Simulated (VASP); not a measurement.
Calculation: r2SCAN meta-GGA, VASP's PBE PAW potentials (set 64) (plane waves; VASP 6.6.1).

VASP input:

### POSCAR
```
WN
1
    0.0000000000     2.1705986637     2.1705986637
    2.1705986637    -0.0000000000     2.1705986637
    2.1705986637     2.1705986637     0.0000000000
N W
1 1
Direct
  0.5000000000   0.5000000000   0.5000000000
  0.0000000000   0.0000000000   0.0000000000
```

KPOINTS:
```
Automatic mesh
0
Gamma
13 13 13
0 0 0
```

**INCAR**
```
# general
SYSTEM =WN
PREC   =Accurate
ENCUT  =520
LREAL  =F
LASPH  =T   # aspherical one-centre terms

# electronic loop
EDIFF  =1E-6
NELM   =100   # most electronic steps
ALGO   =Normal
LMAXMIX=6
LMIXTAU=T

# smearing
ISMEAR =1   # Methfessel-Paxton
SIGMA  =0.1

# functional
METAGGA=R2SCAN

# ions
IBRION =2
NSW    =60   # most ionic steps
ISIF   =3
EDIFFG =-0.01

# output
LWAVE  =F
LCHARG =F
```

POTCAR, in this order: N W_sv (PBE.64 set). Program: vasp_std.

The resulting files:

### OSZICAR
```
       N       E                     dE             d eps       ncg     rms          rms(c)
DAV:   1     0.903656307806E+02    0.90366E+02   -0.10650E+04  2192   0.164E+03
DAV:   2    -0.625789960286E+02   -0.15294E+03   -0.14946E+03  2539   0.423E+02
DAV:   3    -0.681090701047E+02   -0.55301E+01   -0.53569E+01  2673   0.763E+01
DAV:   4    -0.681719620700E+02   -0.62892E-01   -0.62663E-01  2442   0.805E+00
DAV:   5    -0.681724869639E+02   -0.52489E-03   -0.52387E-03  2534   0.741E-01    0.308E+01
DAV:   6    -0.591847283535E+02    0.89878E+01   -0.12173E+01  2647   0.398E+01    0.774E+00
DAV:   7    -0.599580589638E+02   -0.77333E+00   -0.68992E-01  2259   0.894E+00    0.647E+00
DAV:   8    -0.596164376980E+02    0.34162E+00   -0.58431E-01  2474   0.700E+00    0.127E+00
DAV:   9    -0.598594006429E+02   -0.24296E+00   -0.13588E-01  2459   0.355E+00    0.942E-01
DAV:  10    -0.598520919661E+02    0.73087E-02   -0.37310E-02  2509   0.140E+00    0.258E-01
DAV:  11    -0.598566790175E+02   -0.45871E-02   -0.76550E-03  2514   0.877E-01    0.278E-01
DAV:  12    -0.598568880154E+02   -0.20900E-03   -0.46249E-03  2519   0.543E-01    0.578E-02
DAV:  13    -0.598567090133E+02    0.17900E-03   -0.21789E-04  2354   0.179E-01    0.243E-02
DAV:  14    -0.598567556831E+02   -0.46670E-04   -0.81606E-05  2484   0.909E-02    0.616E-03
DAV:  15    -0.598567547247E+02    0.95839E-06   -0.10109E-05  2229   0.351E-02    0.433E-03
DAV:  16    -0.598567559598E+02   -0.12351E-05   -0.20071E-06  1960   0.126E-02    0.289E-03
DAV:  17    -0.598567552536E+02    0.70622E-06   -0.92381E-07  1117   0.104E-02
   1 F= -.59856755E+02 E0= -.59856890E+02  d E =-.598568E+02
       N       E                     dE             d eps       ncg     rms          rms(c)
DAV:   1    -0.598574123733E+02   -0.65641E-03   -0.20029E-02  2294   0.202E+00    0.339E-01
DAV:   2    -0.598567683060E+02    0.64407E-03   -0.13734E-03  2294   0.446E-01    0.908E-02
DAV:   3    -0.598567014765E+02    0.66829E-04   -0.22879E-04  2369   0.196E-01    0.225E-02
DAV:   4    -0.598566919506E+02    0.95258E-05   -0.12440E-04  2774   0.975E-02    0.277E-02
DAV:   5    -0.598566930198E+02   -0.10692E-05   -0.35246E-06  2171   0.227E-02    0.278E-02
DAV:   6    -0.598566843457E+02    0.86741E-05   -0.20112E-05  2604   0.337E-02    0.359E-02
DAV:   7    -0.598567013503E+02   -0.17005E-04   -0.14361E-04  2614   0.954E-02    0.226E-02
DAV:   8    -0.598567002299E+02    0.11203E-05   -0.56878E-06  2179   0.248E-02    0.277E-02
DAV:   9    -0.598567001236E+02    0.10631E-06   -0.92415E-08  1092   0.327E-03
   2 F= -.59856700E+02 E0= -.59856835E+02  d E =0.551300E-04
       N       E                     dE             d eps       ncg     rms          rms(c)
DAV:   1    -0.598571405672E+02   -0.44034E-03   -0.10817E-02  2294   0.148E+00    0.253E-01
DAV:   2    -0.598567866176E+02    0.35395E-03   -0.79719E-04  2289   0.345E-01    0.637E-02
DAV:   3    -0.598567637068E+02    0.22911E-04   -0.10198E-04  2339   0.131E-01    0.169E-02
DAV:   4    -0.598567582999E+02    0.54068E-05   -0.57650E-05  2769   0.699E-02    0.194E-02
DAV:   5    -0.598567626011E+02   -0.43012E-05   -0.46777E-06  2279   0.211E-02    0.147E-02
DAV:   6    -0.598567655457E+02   -0.29446E-05   -0.55220E-06  2374   0.201E-02    0.434E-03
DAV:   7    -0.598567655182E+02    0.27465E-07   -0.17111E-06  1784   0.993E-03
   3 F= -.59856766E+02 E0= -.59856900E+02  d E =-.102646E-04
```

**OUTCAR**
```
------------------------ aborting loop because EDIFF is reached ----------------------------------------
  FORCE on cell =-STRESS in cart. coord.  units (eV):
  Direction    XX          YY          ZZ          XY          YZ          ZX
  --------------------------------------------------------------------------------------
  Total        0.0019575      0.0019575      0.0019575      0.0000000     -0.0000000      0.0000000
  in kB        0.1532427      0.1532427      0.1532427      0.0000000     -0.0000000      0.0000000
  external PRESSURE =       0.1532427 kB  Pullay stress =       0.0000000 kB
  volume of cell :       20.47
      direct lattice vectors                 reciprocal lattice vectors
     0.000000000  2.171032140  2.171032140    -0.230305204  0.230305204  0.230305204
     2.171032140 -0.000000000  2.171032140     0.230305204 -0.230305204  0.230305204
     2.171032140  2.171032140  0.000000000     0.230305204  0.230305204 -0.230305204
 POSITION                                       TOTAL-FORCE (eV/Angst)
 -----------------------------------------------------------------------------------
      2.17103      2.17103      2.17103         0.000000     -0.000000     -0.000000
      0.00000      0.00000      0.00000        -0.000000      0.000000      0.000000
 -----------------------------------------------------------------------------------
    total drift:                                0.000000     -0.000000     -0.000000
  FREE ENERGIE OF THE ION-ELECTRON SYSTEM (eV)
  ---------------------------------------------------
  free  energy   TOTEN  =       -59.8567655182 eV

  energy  without entropy=      -59.8571682762  energy(sigma->0) =      -59.85689977

 reached required accuracy - stopping structural energy minimisation
```
(Selected blocks of OUTCAR.)

**CONTCAR**
```
WN
   1.00000000000000
     0.0000000000000000    2.1710321396971284    2.1710321396971284
     2.1710321396971284   -0.0000000000000000    2.1710321396971284
     2.1710321396971284    2.1710321396971284    0.0000000000000000
  N               W
     1     1
Direct
     0.5000000000000000    0.5000000000000000    0.5000000000000000
     0.0000000000000000    0.0000000000000000    0.0000000000000000
```

The structure comes from a measured WN entry (Fm-3m) of the Crystallography Open Database, whose conditions weren't checked. This run relaxes it. Symmetry was kept, so distortions that lower it aren't found. The start is the result of an earlier pass. The electron count is odd and the run is not spin-polarised, which forces a metal. VASP warned that the highest band is occupied, so more bands are needed.
